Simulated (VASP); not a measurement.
Wanted: the native input for a VASP 6.6.1 run.

| Quantity | Value |
| --- | --- |
| Task | single point |
| Functional | PBEsol |
| Potentials or basis | VASP PAW PBE potentials, release 64 (Cl, Mg, Rb_sv, Cs_sv) |
| Cutoff | 520 eV |
| k mesh | 3 × 3 × 1 |
| Occupations | fermi-dirac, width 0.1 eV |
| Spin | no spin polarisation |
| Dipole correction | no |
| Further INCAR settings | ALGO = Fast; EDIFF = 1e-07; NBANDS = 52 |

The structure of Cs2RbMg2Cl7 (a cell with a defect) lies in POSCAR:

```
Cs2RbMg2Cl7
1.0
   -0.0224380000      5.1932850000     -0.0049130000
    5.1908070000     -0.0224380000     -0.0106820000
    2.6120010000      2.5982170000    -13.5491390000
Cl Mg Rb Cs
7 2 1 2
Direct
    0.4746069361      0.4690444619      1.0214463755
    0.5872719545      0.0671886924      0.7959754508
    0.1008344206      0.6478941942      0.8191554308
    0.3805285769      0.8948118055      0.2022257712
    0.8925765264      0.4046341208      0.1944363749
    0.3687495806      0.2922698323      0.3985364905
    0.6908085485      0.7409141262      0.6319044784
    0.3621243956      0.3717717518      0.2128781480
    0.5977796753      0.5606978716      0.8120883352
    0.1962815623      0.1221984896      0.6373762454
    0.7501898328      0.8225620097      0.3853077092
    0.0918274110      1.0097723311      0.9749552694
```

The cell was built by a generator and needn't be a form met in nature.

The input as run:

INCAR

```
  PREC = Accurate
  ENCUT = 520
  EDIFF = 1E-7
  ISMEAR = -1
  SIGMA = 0.1
  LREAL = False
  LASPH = True
  NELM = 60
  ALGO = Fast
  ISIF = 2
  LWAVE = False
  LCHARG = False
  GGA = PS
  NBANDS = 52
```

KPOINTS

```
Automatic mesh
0
Gamma
  3 3 1
```

Potentials or basis: VASP PAW PBE potentials, release 64 (Cl, Mg, Rb_sv, Cs_sv).

The run is started by

```console
$ cat potpaw_PBE.64/Cl/POTCAR potpaw_PBE.64/Mg/POTCAR potpaw_PBE.64/Rb_sv/POTCAR potpaw_PBE.64/Cs_sv/POTCAR > POTCAR
$ mpirun -np 1 vasp_std > vasp.out
```

Results of the run:

- Pressure: -1.1 GPa
- Largest force: 1.280 eV/Å
- Band gap on the k mesh: 3.48 eV, indirect (least direct gap 3.69 eV)

Caveat: the PAW data sets were made with another functional, which shifts forces and pressure a little; spin-orbit coupling is left out, which moves the levels of the heavy elements.

Wall time 5.4 min on 1 thread of Intel(R) Xeon(R) Platinum 8488C (Sapphire Rapids), with other jobs on the host, peak memory 0.47 GiB.
